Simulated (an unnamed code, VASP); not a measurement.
# InGa7N8 in two plane-wave programs, part 2 of 3

One calculation is typed for both programs; each brings its own data sets. How far apart do they land? The cell is taken from a series of runs on this material, whose earlier steps may have relaxed, scaled, displaced or heated it; both programs get it as it stands.

VASP 6.6.1 and the unnamed code.

So far: The starting structure; VASP: relaxation of cell and atoms, PBEsol, pair 1.

## 3. The unnamed code: relaxation of cell and atoms, PBEsol, pair 1

Level of this step: the unnamed code beside VASP: Kohn-Sham DFT, plane waves, PBEsol (unnamed code).

The unnamed code runs on its PAW soft_1 files.

The same cell, functional, mesh and smearing now go to the unnamed code.

Input file input.yaml:

```yaml
crystal:
  lattice:
    - [6.46288636, 0.0, 0.0]
    - [-3.23144318, 5.59702377, 0.0]
    - [0.0, 0.0, 5.25400843]
  atoms:
    - { symbol: In, position: [0.16666667, 0.33333333, 0.0] }
    - { symbol: Ga, position: [0.33333333, 0.16666667, 0.5] }
    - { symbol: Ga, position: [0.16666667, 0.83333333, 0.0] }
    - { symbol: Ga, position: [0.33333333, 0.66666667, 0.5] }
    - { symbol: Ga, position: [0.66666667, 0.33333333, 0.0] }
    - { symbol: Ga, position: [0.83333333, 0.16666667, 0.5] }
    - { symbol: Ga, position: [0.66666667, 0.83333333, 0.0] }
    - { symbol: Ga, position: [0.83333333, 0.66666667, 0.5] }
    - { symbol: "N", position: [0.33333333, 0.16666667, 0.12390721] }
    - { symbol: "N", position: [0.16666667, 0.33333333, 0.62390721] }
    - { symbol: "N", position: [0.33333333, 0.66666667, 0.12390721] }
    - { symbol: "N", position: [0.16666667, 0.83333333, 0.62390721] }
    - { symbol: "N", position: [0.83333333, 0.16666667, 0.12390721] }
    - { symbol: "N", position: [0.66666667, 0.33333333, 0.62390721] }
    - { symbol: "N", position: [0.83333333, 0.66666667, 0.12390721] }
    - { symbol: "N", position: [0.66666667, 0.83333333, 0.62390721] }
kpoints:
  mp_grid: { grid: [5, 5, 5] }
scf:
  occupations: { method: fermi_dirac, width: 0.02 }
hamiltonian:
  xc: pbesol
  pseudopotentials: { kind: paw, paw: { folder: soft_1 }, xc_functional: pbe }
basis:
  ecutwfc: 600
output:
  forces: true
  stress: true
relax:
  f_tol: 0.005
  max_steps: 70
  cell: { stress_tol: 0.02, p_target: 0 }
```

Started as:

```console
$ dft run input.yaml --threads 4 --pin off --max-ram 10240MiB --backend cpu --events-out ev --progress --plain --runs-dir out
```

Numbers of over 12 decimals in the logs are rounded to 6 here.

The log of the run:

```text
Engine: dft, aarch64-unknown-linux-gnu
Pseudopotentials: kind: paw
Pseudopotential: In, paw, valence charge 13, recommended cutoff 420 eV (normal), soft_1/In.paw
Pseudopotential: Ga, paw, valence charge 13, recommended cutoff 420 eV (normal), soft_1/Ga.paw
Pseudopotential: N, paw, valence charge 5, recommended cutoff 420 eV (normal), soft_1/N.paw
Functional definition: PBEsol
  exchange = pbesol_x
  correlation = pbesol_c
Crystal: 16 atoms, lattice volume = 190.053 Å³
Basis set: ecut = 600 eV, 6339 PW (Γ), exchange–correlation on 108×108×90 points (8 copies of the dense FFT grid, shifted against one another)
Bands: 88, of which v1, the nominal top of the filled ones, is band 72 counted from 1 (71 counted from 0)
Symmetry: 6 space group operations
Space group: P3m1 (ITA 156), of the structure as read, at distance tolerance 5.7e-5 Å
k-points: 19 of 125 (time reversal used)
Non-local potential: In, projectors of the file, l = 0: 2, l = 1: 2, l = 2: 2, l = 3: 1
Non-local potential: Ga, projectors of the file, l = 0: 2, l = 1: 2, l = 2: 3, l = 3: 1
Non-local potential: N, projectors of the file, l = 0: 2, l = 1: 2, l = 2: 1
PAW form: soft (Blöchl's): semilocal exchange-correlation on the pseudo side does not see the compensation charge
PAW frozen core: In, regenerated for the run's functional, and the local potential with it (the file was generated under x = pbe(κ = 0.804, μ = 0.219515), c = pbe(β = 0.066725))
PAW frozen core: Ga, regenerated for the run's functional, and the local potential with it (the file was generated under x = pbe(κ = 0.804, μ = 0.219515), c = pbe(β = 0.066725))
PAW frozen core: N, regenerated for the run's functional, and the local potential with it (the file was generated under x = pbe(κ = 0.804, μ = 0.219515), c = pbe(β = 0.066725))
PAW one-centre angular grid: In, 590 points (default); XC on 64 Gauss nodes
PAW one-centre angular grid: Ga, 590 points (default); XC on 64 Gauss nodes
PAW one-centre angular grid: N, 110 points (default); XC on 64 Gauss nodes
Initial density: superposition of atomic densities (chi_scale 0.1, normalization cell, long waves kept (reshape's long-wave potential 0.02 eV rms))
Initial wavefunctions: pseudopotential atomic-orbital guess
Functional: x = pbesol(κ = 0.804, μ = 0.123457), c = pbesol(β = 0.046)
SCF iter   1: F=—  HF=-34767.262583 eV  |F-HF|=—  |Δ(HF+E_count)|=         —  Δρ=9.90e-2  dr2=1.67e1  ethr=3.10e-3  ⟨swp⟩=5.9  Hψ=5814  notcnv=0
preconditioner: auto → Resta (q_TF=auto, 2.605 Å⁻¹)  ε∞=4.8  [insulator: Δε(μ)=2.231 eV  Ē_g=16.503 eV  σ=0.020 eV  W_gap=1.00  n_scr=58 (ndim 8)  ℏωp=32.3 eV  f_vac=0.000  D(μ)=0.00/eV (n_scr^D=0)  ε∞_Penn≈4.8]
SCF iter   2: F=—  HF=-34763.179649 eV  |F-HF|=—  |Δ(HF+E_count)|=    4.08e0  Δρ=4.39e-2  dr2=1.94e0  ethr=3.10e-3  ⟨swp⟩=2.8  Hψ=3473  notcnv=0  defer=164
SCF iter   3: F=—  HF=-34762.794227 eV  |F-HF|=—  |Δ(HF+E_count)|=   3.85e-1  Δρ=1.62e-2  dr2=3.78e-1  ethr=1.35e-3  ⟨swp⟩=2.0  Hψ=1648  notcnv=0  defer=164
SCF iter   4: F=—  HF=-34762.713447 eV  |F-HF|=—  |Δ(HF+E_count)|=   8.08e-2  Δρ=3.04e-3  dr2=2.17e-2  ethr=2.63e-4  ⟨swp⟩=2.0  Hψ=2740  notcnv=0  defer=164
SCF iter   5: F=—  HF=-34762.703683 eV  |F-HF|=—  |Δ(HF+E_count)|=   9.76e-3  Δρ=2.49e-3  dr2=7.48e-3  ethr=1.51e-5  ⟨swp⟩=2.0  Hψ=3008  notcnv=0  defer=164
SCF iter   6: F=—  HF=-34762.707440 eV  |F-HF|=—  |Δ(HF+E_count)|=   3.76e-3  Δρ=6.92e-4  dr2=8.48e-4  ethr=5.19e-6  ⟨swp⟩=2.0  Hψ=2861  notcnv=0  defer=164
SCF iter   7: F=—  HF=-34762.707535 eV  |F-HF|=—  |Δ(HF+E_count)|=   9.46e-5  Δρ=2.15e-4  dr2=8.83e-5  ethr=5.89e-7  ⟨swp⟩=2.0  Hψ=2385  notcnv=0  defer=164
SCF iter   8: F=—  HF=-34762.707544 eV  |F-HF|=—  |Δ(HF+E_count)|=   8.66e-6  Δρ=6.31e-5  dr2=7.08e-6  ethr=6.13e-8  ⟨swp⟩=2.0  Hψ=2695  notcnv=0  defer=164
SCF iter   9: F=—  HF=-34762.707550 eV  |F-HF|=—  |Δ(HF+E_count)|=   6.72e-6  Δρ=2.52e-5  dr2=9.23e-7  ethr=4.92e-9  ⟨swp⟩=2.0  Hψ=2876  notcnv=0  defer=164
SCF iter  10: F=-34762.707551 eV  HF=-34762.707551 eV  |F-HF|=7.05e-8  |Δ(HF+E_count)|=   4.95e-7  Δρ=6.90e-6  dr2=5.88e-8  ethr=6.94e-11  ⟨swp⟩=2.3  Hψ=5996  notcnv=0
SCF 1 converged in 10 iterations: F = -34762.707551 eV  dr2 = 5.88e-8
  greatest PAW one-centre occupation: 0.995 electrons in one spin orbital (limit 2), on the Ga atom at site 4 (counted from 0), in its partial waves of l = 2
relax step   1: F+E_penalty+E_count = -34762.70755089 eV  Δ(F+E_penalty+E_count) = +0.000e0 eV  max|allowed force component| = 3.510e0 eV/Å  Δτ_max = 0.0000 Å  P = +1.405 GPa  Ω = 190.053 Å³  (10 SCF iters, dr2 threshold 1.00e-7 eV, accepted)
[...]
relax step   4: F+E_penalty+E_count = -34763.56127750 eV  Δ(F+E_penalty+E_count) = -2.726e-3 eV  max|allowed force component| = 3.370e-2 eV/Å  Δτ_max = 0.0157 Å  P = -0.060 GPa  Ω = 189.555 Å³  energy of the carried Pulay correction = +3.251e-5 eV  (5 SCF iters, dr2 threshold 1.60e-6 eV, accepted)
[...]
relax step   5: F+E_penalty+E_count = -34763.56136043 eV  Δ(F+E_penalty+E_count) = -8.293e-5 eV  max|allowed force component| = 2.452e-2 eV/Å  Δτ_max = 0.0024 Å  P = -0.006 GPa  Ω = 189.500 Å³  energy of the carried Pulay correction = +3.610e-5 eV  (6 SCF iters, dr2 threshold 7.10e-8 eV, accepted)
[...]
relax step   6: F+E_penalty+E_count = -34763.56140646 eV  Δ(F+E_penalty+E_count) = -4.603e-5 eV  max|allowed force component| = 1.635e-3 eV/Å  Δτ_max = 0.0011 Å  P = -0.001 GPa  Ω = 189.493 Å³  energy of the carried Pulay correction = +3.652e-5 eV  (5 SCF iters, dr2 threshold 3.76e-8 eV, accepted)
[...]
relax step   7: F+E_penalty+E_count = -34763.56136102 eV  Δ(F+E_penalty+E_count) = +4.544e-5 eV  max|allowed force component| = 1.633e-3 eV/Å  Δτ_max = 0.0000 Å  P = -0.000 GPa  Ω = 189.493 Å³  stress off target by 7.55e-3 GPa  SCF on the basis re-selected at this cell (its energy is not comparable with the rows above)  (5 SCF iters)
basis re-selected at this cell: Δ(F+E_penalty+E_count) = +4.544e-5 eV, ΔP = +0.000 GPa vs the last step (what re-selecting the basis moved, of the pressure what is left beyond the Pulay correction that the steps carried, after the strain that the cell walked since its last selection, with what the two solves' SCF thresholds leave and, on support functions, any second-order correction that the steps lacked; it is no m [...]
SCF converged after 5 iterations
Free energy (F): -34763.561361 eV
Harris-Foulkes:  -34763.561361 eV  (|F-HF|=0.00e0)
Internal energy: -34763.561361 eV  (E = F + TS)
E sigma→0 (E₀):  -34763.561361 eV
Fermi energy:    10.396200 eV
--- Per-component energies (eV) ---
  E_band       = -44.528933
  E_kinetic    = 2029.437975
  E_local      = -11141.386293  (includes V_loc(G=0)·N_el)
  E_nonlocal   = -8.856958
  E_hartree    = 6755.059536
  E_xc         = -1048.231753
  E_vxc        = -1077.413631  (∫ρ·V_xc dr)
  E_paw        = -18826.767077  (= ΣΔE_a)
  E_vpaw       = -3356.429237  (= ΣTr[D̂ρ^β])
  E_aug_tail   = -0.000057  (compensation charges beyond the density's cutoff)
  E_ewald      = -12529.318280
  E_core_change = 6.501548  (= ΣΔE_core)
  E_smearing   = -0.000000  (= −TS)
  E_closure    = -0.000000  (closes the sum)
  Σ components = -34763.561361   (vs F -34763.561361, Δ=0.00e0)
--- Forces (eV/Å), atoms counted from 1 ---
  atom   1  In    -0.00000000    -0.00000000    -0.00116585
  atom   2  Ga    -0.00066478     0.00038381     0.00011478
  atom   3  Ga     0.00085978     0.00049640     0.00056769
  atom   4  Ga     0.00000000    -0.00076762     0.00011478
  atom   5  Ga     0.00000000    -0.00099279     0.00056769
  atom   6  Ga     0.00066478     0.00038381     0.00011478
  atom   7  Ga    -0.00085978     0.00049640     0.00056769
  atom   8  Ga     0.00000000    -0.00000000    -0.00147082
  atom   9  N      0.00107270    -0.00061932     0.00085089
  atom  10  N      0.00000000    -0.00000000     0.00150875
  atom  11  N     -0.00000000     0.00123865     0.00085089
  atom  12  N      0.00037310     0.00021541    -0.00163289
  atom  13  N     -0.00107270    -0.00061932     0.00085089
  atom  14  N      0.00000000    -0.00043082    -0.00163289
  atom  15  N     -0.00000000     0.00000000     0.00142639
  atom  16  N     -0.00037310     0.00021541    -0.00163289
  max |Σ_I F_I| component: 1.11e-7 eV/Å
--- Stress (GPa, compression-positive) ---
       -0.004480      -0.000000       0.000000
        0.000000      -0.004480      -0.000000
       -0.000000      -0.000000       0.007553
  P = ⅓ Tr σ = -0.0005 GPa (-0.005 kbar)
--- Relaxed structure (6 steps of the walk, 6 accepted, 1 SCFs on fresh bases) ---
  F+E_penalty+E_count = -34763.56136102 eV   max|allowed force component| = 1.633e-3 eV/Å   (the final SCF, on the basis selected at the relaxed cell)
  cell:  # Å, volume = 189.4932 Å³
    - [6.455940, 0, -8.959818949171664e-19]
    - [-3.227970, 5.591008, 4.4799094745858415e-19]
    - [-7.283891695761357e-19, 0, 5.249815]
  atoms:
    - { symbol: In, position: [0.166667, 0.333333, -0.00128597] }
    - { symbol: Ga, position: [0.336359, 0.163641, 0.499243] }
    - { symbol: Ga, position: [0.167095, 0.833547, 0.00147704] }
    - { symbol: Ga, position: [0.336359, 0.672718, 0.499243] }
    - { symbol: Ga, position: [0.666453, 0.332905, 0.00147704] }
    - { symbol: Ga, position: [0.827282, 0.163641, 0.499243] }
    - { symbol: Ga, position: [0.666453, 0.833547, 0.00147704] }
    - { symbol: Ga, position: [0.833333, 0.666667, 0.501922] }
    - { symbol: N, position: [0.343953, 0.156047, 0.130313] }
    - { symbol: N, position: [0.166667, 0.333333, 0.591108] }
    - { symbol: N, position: [0.343953, 0.687905, 0.130313] }
    - { symbol: N, position: [0.165369, 0.832684, 0.627012] }
    - { symbol: N, position: [0.812095, 0.156047, 0.130313] }
    - { symbol: N, position: [0.667316, 0.334631, 0.627012] }
    - { symbol: N, position: [0.833333, 0.666667, 0.125376] }
    - { symbol: N, position: [0.667316, 0.832684, 0.627012] }
```

Together with a second run for the bands and any earlier pass of the relaxation (not shown), it took 2.1 min on 4 threads of Arm Neoverse V1, shared host.

The column dr2 measures how far the density is from self-consistency, as an energy; F and HF (Harris–Foulkes) agree once it is small.

## 4. Comparison

Known differences besides the potentials themselves: the unnamed code makes its cores anew for this functional, VASP keeps those of its PBE data sets; the unnamed code adds a Pulay correction to the stress that steers its cell, VASP none. Total energies have different zeros and are not compared.

The two programs side by side:

```
                                         quantity  unnamed   VASP  difference
                                      volume (Å³)  189.49  189.17     +0.17 %
edge a after relaxation, in the typed setting (Å)   6.456   6.452     +0.06 %
edge c after relaxation, in the typed setting (Å)   5.250   5.247     +0.05 %
```

[end of part 2 of 3]

[Lines on the potential files, build, host, timing and source positions are cut from VASP's logs without a mark.]

[Logs are printed without paths, hosts, clocks, repeated set-up lines and the standing remarks that a program may print on its own settings, such as how far it seeks lower states.]

[Hosts, paths, dates, database ids (printed as entryN), source tags and the programs' standing remarks are cut or masked in the printed files.]

[VASP runs that did not converge can be left out without a line of their own.]
